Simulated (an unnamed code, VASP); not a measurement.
# WO2: VASP beside the unnamed code, part 2 of 2

Aim: how closely do two programs agree when they are given the same cell, functional and k mesh? The cell is taken from a series of runs on this material, whose earlier steps may have relaxed, scaled, displaced or heated it; both programs get it as it stands.

VASP 6.6.1 and the unnamed code.

So far: Set-up; VASP: zone-centre phonons, LDA, pair 1.

## (3) the unnamed code: zone-centre phonons, LDA, pair 1

Level of this step: the unnamed code beside VASP: Kohn-Sham DFT, plane waves, LDA (unnamed code).

The unnamed code runs on its PAW soft_1 files.

The same cell, functional (in two slightly different forms), mesh and smearing now go to the unnamed code, which takes its cutoff from its data sets.

The input, input.yaml:

```yaml
crystal:
  lattice:
    - [2.8545574223, 0.0, 0.0]
    - [-1.4272787112, 2.4473980518, 0.0]
    - [0.0, 0.0, 28.308]
  atoms:
    - { symbol: W, position: [0.0, 0.0, 0.3532570298] }
    - { symbol: O, position: [0.3359380943, 0.6718761886, 0.3953298795] }
    - { symbol: O, position: [0.6640619057, 0.3281238114, 0.3111841801] }
  periodic: [true, true, false]
kpoints:
  mp_grid: { grid: [18, 18, 1] }
hamiltonian:
  xc: lda
  pseudopotentials: { kind: paw, paw: { folder: soft_1 }, xc_functional: pbe }
scf:
  occupations: { method: methfessel_paxton, width: 0.2 }
output:
  eigenvalues: true
phonons:
  method: dfpt
```

Launch:

```sh
> dft run input.yaml --threads 4 --pin off --max-ram 16384MiB --backend cpu --events-out ev --progress --plain --runs-dir out
```

Numbers of over 12 decimals in the logs are rounded to 6 here.

The program printed:

```text
Warning: crystal.symmetry: narrowed to the stabiliser of the run's FFT grids — unitary ops 4 → 2. A phonons.method: dfpt run fills in the rows of the dynamical matrix that it does not solve by its symmetry operations, which is exact only for operations that map its FFT grids onto themselves: filled in by any other, the frequencies could depend on the order in which like atoms are typed, or, by more than the grids' own error, on where the crystal sits among the grids' points. Excluded: 2 operations. The run can therefore solve more perturbations, solve them on more k-points, or both, and cost more. [rest of the remark cut]
Engine: dft, x86_64-unknown-linux-gnu
Pseudopotentials: kind: paw
Pseudopotential: W, paw, valence charge 14, recommended cutoff 420 eV (normal), soft_1/W.paw
Pseudopotential: O, paw, valence charge 6, recommended cutoff 420 eV (normal), soft_1/O.paw
Functional definition: SPW92
  exchange = slater_x
  correlation = pw_c
Crystal: 3 atoms, lattice volume = 197.766 Å³
Basis set: ecut = 420 eV, 3899 PW (Γ), exchange–correlation on 40×40×384 points (8 copies of the dense FFT grid, shifted against one another)
Bands: 17, of which v1, the nominal top of the filled ones, is band 13 counted from 1 (12 counted from 0)
Symmetry: 4 space group operations
k-points: 91 of 324 (irreducible under 2 space group operations, time reversal used)
Non-local potential: W, projectors of the file, l = 0: 3, l = 1: 2, l = 2: 2, l = 3: 1
Non-local potential: O, projectors of the file, l = 0: 2, l = 1: 2, l = 2: 1
PAW form: soft (Blöchl's): semilocal exchange-correlation on the pseudo side does not see the compensation charge
PAW frozen core: W, regenerated for the run's functional, and the local potential with it (the file was generated under x = pbe(κ = 0.804, μ = 0.219515), c = pbe(β = 0.066725))
PAW frozen core: O, regenerated for the run's functional, and the local potential with it (the file was generated under x = pbe(κ = 0.804, μ = 0.219515), c = pbe(β = 0.066725))
PAW one-centre angular grid: W, 590 points (default); XC on 64 Gauss nodes
PAW one-centre angular grid: O, 110 points (default); XC on 64 Gauss nodes
Initial density: superposition of atomic densities (neutral atoms: chi_scale 0, normalization atom)
Initial wavefunctions: pseudopotential atomic-orbital guess
Functional: x = slater, c = lda
SCF iter   1: F=—  HF=-11243.297934 eV  |F-HF|=—  |Δ(HF+E_count)|=         —  Δρ=6.79e-2  dr2=9.86e0  ethr=3.10e-3  ⟨swp⟩=11.7  Hψ=13455  notcnv=0
preconditioner: auto → LDOS  [metal: Δε(μ)=0.013 eV  Ē_g=13.408 eV  σ=0.200 eV  W_gap=0.06  n_scr=16 (ndim 8)  ℏωp=11.2 eV  f_vac=0.799  D(μ)=1.52/eV (n_scr^D=10)  β→1.0]
SCF iter   2: F=—  HF=-11241.261799 eV  |F-HF|=—  |Δ(HF+E_count)|=    2.04e0  S|Δr|=    0.00e0  Δρ=3.21e-2  dr2=1.03e0  ethr=3.10e-3  ⟨swp⟩=4.9  Hψ=5955  notcnv=0
SCF iter   3: F=—  HF=-11240.999381 eV  |F-HF|=—  |Δ(HF+E_count)|=   2.62e-1  S|Δr|=    0.00e0  Δρ=9.38e-3  dr2=1.42e-1  ethr=3.10e-3  ⟨swp⟩=4.3  Hψ=4686  notcnv=0
SCF iter   4: F=—  HF=-11240.969045 eV  |F-HF|=—  |Δ(HF+E_count)|=   3.03e-2  S|Δr|=    0.00e0  Δρ=1.99e-3  dr2=6.47e-3  ethr=5.48e-4  ⟨swp⟩=3.3  Hψ=3304  notcnv=0
SCF iter   5: F=—  HF=-11240.968911 eV  |F-HF|=—  |Δ(HF+E_count)|=   1.34e-4  S|Δr|=    0.00e0  Δρ=1.76e-4  dr2=5.46e-5  ethr=2.49e-5  ⟨swp⟩=3.2  Hψ=3478  notcnv=0
SCF iter   6: F=—  HF=-11240.968961 eV  |F-HF|=—  |Δ(HF+E_count)|=   4.98e-5  S|Δr|=    0.00e0  Δρ=3.59e-5  dr2=9.59e-7  ethr=2.10e-7  ⟨swp⟩=3.9  Hψ=3883  notcnv=0
SCF iter   7: F=—  HF=-11240.969063 eV  |F-HF|=—  |Δ(HF+E_count)|=   1.03e-4  S|Δr|=    0.00e0  Δρ=9.31e-6  dr2=1.54e-7  ethr=3.69e-9  ⟨swp⟩=4.1  Hψ=4061  notcnv=0
SCF iter   8: F=—  HF=-11240.969064 eV  |F-HF|=—  |Δ(HF+E_count)|=   2.46e-7  S|Δr|=    0.00e0  Δρ=1.18e-6  dr2=2.61e-9  ethr=5.94e-10  ⟨swp⟩=3.4  Hψ=3126  notcnv=0
SCF iter   9: F=—  HF=-11240.969064 eV  |F-HF|=—  |Δ(HF+E_count)|=   2.03e-8  S|Δr|=    0.00e0  Δρ=1.46e-7  dr2=1.76e-11  ethr=1.00e-11  ⟨swp⟩=4.1  Hψ=4054  notcnv=0
SCF iter  10: F=-11240.969064 eV  HF=-11240.969064 eV  |F-HF|=2.55e-11  |Δ(HF+E_count)|=  4.64e-10  S|Δr|=    0.00e0  Δρ=4.61e-8  dr2=2.43e-12  ethr=1.00e-12  ⟨swp⟩=17.2  Hψ=14915  notcnv=0
SCF 1 converged in 10 iterations: F = -11240.969064 eV  dr2 = 2.43e-12
  greatest PAW one-centre occupation: 0.999 electrons in one spin orbital (limit 2), on the W atom at site 0 (counted from 0), in its partial waves of l = 0
DFPT response loops at Γ: preconditioner auto → none (partly filled bands, converged f_vac=0.811); β = 0.50; Broyden in place of MSR1
SCF converged after 10 iterations
Stability not checked: this state was not tested for a lower state beside it, because cold or Methfessel-Paxton smearing, or corrected tetrahedra, fill the levels in a way that the test cannot read (fill_not_monotonic; see scf.lower_state_search)
Free energy (F): -11240.969064 eV
Harris-Foulkes:  -11240.969064 eV  (|F-HF|=2.55e-11)
Internal energy: -11240.968315 eV  (E = F + TS)
E sigma→0 (E₀):  -11240.968876 eV
Entropy (-TS):   -0.000749 eV (-0.250 meV/atom)
Fermi energy:    -6.299900 eV
--- Per-component energies (eV) ---
  E_band       = -705.357243
  E_kinetic    = 758.270246
  E_local      = -53830.228341  (includes V_loc(G=0)·N_el)
  E_nonlocal   = 89.239998
  E_hartree    = 26471.955515
  E_xc         = -405.906105
  E_vxc        = -411.507547  (∫ρ·V_xc dr)
  E_paw        = -8627.277120  (= ΣΔE_a)
  E_vpaw       = -255.044344  (= ΣTr[D̂ρ^β])
  E_aug_tail   = 0.001756  (compensation charges beyond the density's cutoff)
  E_ewald      = 24302.498644
  E_core_change = 0.477092  (= ΣΔE_core)
  E_smearing   = -0.000749  (= −TS)
  E_closure    = -0.000000  (closes the sum)
  Σ components = -11240.969064   (vs F -11240.969064, Δ=0.00e0)
--- Band table (eV; the first three rows and the last of 91) ---
  k-point 0: bands = [... 9 lower, -10.7167, -9.7729, -9.7232, -6.8490, -6.6299, -5.6496, -2.4645, -1.6684]
  k-point 1: bands = [... 9 lower, -10.5997, -9.9676, -9.8741, -6.7243, -6.6471, -5.6391, -2.2866, -1.8101]
  k-point 2: bands = [... 9 lower, -10.6006, -10.3325, -10.1159, -6.7366, -6.4041, -5.5790, -2.1433, -1.7216]
  k-point 90: bands = [... 9 lower, -12.1164, -11.6423, -10.5777, -6.4008, -5.7357, -3.5657, -1.0952, -0.3955]
--- Phonons (Γ-DFPT): 9 representative perturbations + reference, on 91 of 324 k-points (Σ response iterations 46) ---
  ASR residual: 4.935e-5 → 0.000e0 eV/Å²; symmetrization residual: 6.879e-6 eV/Å²
  The last average, over the group as it would stand without the narrowing to the FFT grids, took up to 7.104e-7 eV/Å² of the zone centre's force constants
  ASR residual per site (eV/Å²): 4.69e-5 4.93e-5 4.90e-5
  Γ frequencies (cm⁻¹): 0.00 0.00 0.00 356.80 361.10 414.78 423.56 594.24 631.16
  non-analytic LO–TO correction: not included (Born effective charges unavailable; polar crystals: no LO–TO splitting at Γ)
```

Elapsed: 25 s, on 4 threads of AMD EPYC 9R45 (Zen 5), shared host; peak memory 1.2 GiB.

## (4) Differences

Known differences besides the potentials themselves: the unnamed code cuts the interaction across the vacuum, VASP repeats the sheet without a dipole correction; the data sets hold 26 valence electrons in the unnamed code (on its PAW soft_1 files) and 18 in VASP; the cutoff is 420 eV in the unnamed code and 600 eV in VASP; VASP's log shows a relativistic correction to its local exchange, the unnamed code's none. Total energies have different zeros and are not compared.

The two programs side by side:

```
             quantity  unnamed  VASP  difference
optical mode 1 (cm⁻¹)   356.8  371.6     -3.99 %
optical mode 2 (cm⁻¹)   361.1  376.1     -3.99 %
optical mode 3 (cm⁻¹)   414.8  425.4     -2.50 %
optical mode 4 (cm⁻¹)   423.6  435.3     -2.70 %
optical mode 5 (cm⁻¹)   594.2  602.4     -1.36 %
optical mode 6 (cm⁻¹)   631.2  643.2     -1.87 %
```

Modes are paired by rising frequency, not by their patterns, so a pair may set unlike modes beside each other; they are those without the splitting of longitudinal modes. Where the cell holds vacuum, a pressure given here is an average over it and none of the material.

## (5) the unnamed code: zone-centre phonons, LDA, pair 2

Second derivatives magnify differences that forces hide, and they need a tight electronic threshold.

The cell is taken from a series of runs on this material, whose earlier steps may have relaxed, scaled, displaced or heated it; both programs get it as it stands.

input.yaml, the sections that differ from step 3:

```yaml
crystal:
  lattice:
    - [2.8545574223, 0.0, 0.0]
    - [-1.4272787112, 2.4721192442, 0.0]
    - [0.0, 0.0, 28.308]
  atoms:
    - { symbol: W, position: [0.0, 0.0, 0.3532570298] }
    - { symbol: O, position: [0.3333333333, 0.6666666667, 0.3950480672] }
    - { symbol: O, position: [0.6666666667, 0.3333333333, 0.3114659924] }
  periodic: [true, true, false]
# kpoints, hamiltonian, scf, output, phonons: as in step 3
```

The program printed:

```text
[...]
Crystal: 3 atoms, lattice volume = 199.764 Å³
Basis set: ecut = 420 eV, 3923 PW (Γ), exchange–correlation on 40×40×384 points (8 copies of the dense FFT grid, shifted against one another)
Bands: 17, of which v1, the nominal top of the filled ones, is band 13 counted from 1 (12 counted from 0)
Symmetry: 12 space group operations
[...]
k-point 2: bands = [... 9 lower, -10.6291, -10.3087, -10.0849, -6.7885, -6.2843, -5.4605, -2.1446, -1.7223]
  k-point 90: bands = [... 9 lower, -12.1066, -11.5946, -10.5405, -6.3346, -5.7074, -3.5104, -1.0822, -0.4249]
[...]
ASR residual: 3.547e-5 → 0.000e0 eV/Å²; symmetrization residual: 1.613e-5 eV/Å²
[...]
ASR residual per site (eV/Å²): 1.94e-5 3.46e-5 3.55e-5
  Γ frequencies (cm⁻¹): 0.00 0.00 0.00 354.88 354.88 411.68 411.68 586.37 627.12
[...]
[key lines of the parts left out:]
SCF converged after 10 iterations
Free energy (F): -11240.971462 eV
Fermi energy:    -6.251777 eV
```

Run time: 20 s. Hardware: 4 threads of AMD EPYC 9R45 (Zen 5), shared host; peak memory 1.2 GiB.

## (6) VASP: zone-centre phonons, LDA, pair 2

The same cell, functional (in two slightly different forms), mesh and smearing now go to VASP, with its own data sets.

The input, INCAR:

```
SYSTEM = WO2
PREC = Accurate
ENCUT = 600
EDIFF = 1E-08
NELM = 120
ISMEAR = 1
SIGMA = 0.2
LREAL = .FALSE.
ALGO = Normal
GGA = PW92
NBANDS = 15
LASPH = .TRUE.
LORBIT = 11
LWAVE = .FALSE.
LCHARG = .FALSE.
ISIF = 2
IBRION = 8
GGA_COMPAT = .FALSE.
NELMDL = -8
KPAR = 2
```

The input, POSCAR:

```
WO2
1.0
    2.8545574223      0.0000000000      0.0000000000
   -1.4272787112      2.4721192442      0.0000000000
    0.0000000000      0.0000000000     28.3080000000
W O
1 2
Direct
    0.0000000000      0.0000000000      0.3532570298
    0.3333333333      0.6666666667      0.3950480672
    0.6666666667      0.3333333333      0.3114659924
```

The input, KPOINTS:

```
Automatic mesh
0
Gamma
18 18 1
0 0 0
```

Potentials, in the order of the species: W and O (LDA family, release 64).

Launch:

```sh
> mpirun -np 2 vasp_std
```

The program printed:

```text
[banner, memory and clock lines left out]
running    2 mpi-ranks, on    1 nodes
[...]
[... a notice as in an earlier step ...]

 LDA part: xc-table for (Slater(with rela. corr.)+PW92), standard interpolation
 POSCAR, INCAR and KPOINTS ok, starting setup
[...]
entering main loop
       N       E                     dE             d eps       ncg     rms          rms(c)
DAV:   1     0.181429450678E+03    0.18143E+03   -0.70423E+03  1110   0.988E+02
DAV:   2    -0.114476312903E+02   -0.19288E+03   -0.17870E+03  1956   0.217E+02
DAV:   3    -0.346796525616E+02   -0.23232E+02   -0.22828E+02  1588   0.983E+01
DAV:   4    -0.350620448107E+02   -0.38239E+00   -0.38081E+00  1468   0.147E+01
[...]
DAV:  27    -0.304159746572E+02   -0.26114E-07   -0.13483E-10  1024   0.783E-05    0.679E-05
DAV:  28    -0.304159746704E+02   -0.13229E-07   -0.19125E-11  1101   0.468E-05    0.684E-06
DAV:  29    -0.304159746753E+02   -0.48988E-08    0.24186E-11  1178   0.285E-05
   1 F= -.30415975E+02 E0= -.30415455E+02  d E =-.155909E-02
[...]
RMM:   8    -0.347659055977E+00    0.29320E-06    0.21663E-07  8858   0.620E-04    0.220E-04
RMM:   9    -0.347659192432E+00   -0.13646E-06    0.22062E-07  8886   0.141E-04    0.411E-05
RMM:  10    -0.347659186795E+00    0.56369E-08    0.17476E-08  8974   0.469E-05    0.136E-05
 first order change of Fermi-energy  -0.15744E-04
 force on displaced ion       2 direction 1 :  -8.715  -0.000  -0.034
 Linear response progress:
  Degree of freedom:   4/  4
       N       E                     dE             d eps       ncg     rms          rms(c)
RMM:   1    -0.412766139053E+00   -0.41277E+00    0.25790E-01  2231   0.431E+00
RMM:   2    -0.400316790968E+00    0.12449E-01   -0.67971E-03  1700   0.724E-01    0.618E-01
RMM:   3    -0.400582444572E+00   -0.26565E-03   -0.16502E-03  1870   0.276E-01    0.357E-01
RMM:   4    -0.401683087464E+00   -0.11006E-02   -0.82360E-04  1713   0.189E-01    0.119E-01
[...]
RMM:  20    -0.401195272795E+00    0.11664E-07    0.41100E-09  1894   0.244E-05    0.574E-07
RMM:  21    -0.401195262225E+00    0.10570E-07   -0.91391E-11  1887   0.217E-05    0.331E-07
RMM:  22    -0.401195260156E+00    0.20688E-08    0.36778E-09  1880   0.155E-05    0.139E-07
 first order change of Fermi-energy  -0.30021E+01
 force on displaced ion       2 direction 3 :   0.000  -0.000 -20.878
 Linear response finished
```

Hardware: 2 MPI ranks of AMD EPYC 7R43 (Zen 3), shared host.

Parts of OUTCAR (step 6):

```text
  Total        0.2409634      0.2409634      0.2361290     -0.0000000     -0.0000000     -0.0000000
  in kB        1.9326105      1.9326105      1.8938367     -0.0000000     -0.0000000     -0.0000000
  external PRESSURE =       1.9196859 kB  Pullay stress =       0.0000000 kB

 POSITION                                       TOTAL-FORCE (eV/Angst)
 -----------------------------------------------------------------------------------
      0.00000      0.00000     10.00000         0.000000      0.000000     -0.000000
     -0.00000      1.64808     11.18302         0.000000      0.000000      0.136437
      1.42728      0.82404      8.81698        -0.000000     -0.000000     -0.136437
 -----------------------------------------------------------------------------------
    total drift:                               -0.000000     -0.000000     -0.000003

[... 2 further parts left out ...]
```

## (7) Comparison

What differs besides the data sets and the points named for the pairs above, as far as they apply: the data sets hold 26 valence electrons in the unnamed code (on its PAW soft_1 files) and 18 in VASP. Total energies have different zeros and are not compared.

Compared:

```
                  quantity  unnamed  VASP  difference
optical mode 1 to 2 (cm⁻¹)   354.9  368.8     -3.77 %
optical mode 3 to 4 (cm⁻¹)   411.7  424.8     -3.09 %
     optical mode 5 (cm⁻¹)   586.4  595.4     -1.52 %
     optical mode 6 (cm⁻¹)   627.1  638.5     -1.79 %
```

Modes are paired by rising frequency, not by their patterns, so a pair may set unlike modes beside each other; they are those without the splitting of longitudinal modes. Where the cell holds vacuum, a pressure given here is an average over it and none of the material.

## (8) Outcome

```yaml
r_m_s_difference_of_the_optical_zone_centre_modes_each_program_s_sorted_by_frequency_zone_centre_phonons_lda_pair_1: 12 cm⁻¹
difference_in_optical_mode_2_zone_centre_phonons_lda_pair_1: -4.0 %
r_m_s_difference_of_the_optical_zone_centre_modes_each_program_s_sorted_by_frequency_zone_centre_phonons_lda_pair_2: 13 cm⁻¹
difference_in_optical_mode_1_to_2_zone_centre_phonons_lda_pair_2: -3.8 %
```

In words: The r.m.s. difference of the optical zone-centre modes, each program's sorted by frequency is 12 cm⁻¹ (zone-centre phonons, LDA, pair 1). The data sets hold unlike numbers of valence electrons (26 in the unnamed code and 18 in VASP), so part of the differences may come from the potentials. Among the rows given in per cent, the largest difference of the zone-centre phonons, LDA, pair 1 pair is in optical mode 2, -4.0 %. Among the rows given in per cent, the largest difference of the zone-centre phonons, LDA, pair 2 pair is in optical mode 1 to 2, -3.8 %. How closely two codes agree says nothing of how well the functional describes the real material.

[Lines on the potential files, build, host, timing and source positions are cut from VASP's logs without a mark.]

[Logs are printed without paths, hosts, clocks, repeated set-up lines and the standing remarks that a program may print on its own settings, such as how far it seeks lower states.]

[Hosts, paths, dates, database ids (printed as entryN), source tags and the programs' standing remarks are cut or masked in the printed files.]

[VASP runs that did not converge can be left out without a line of their own.]
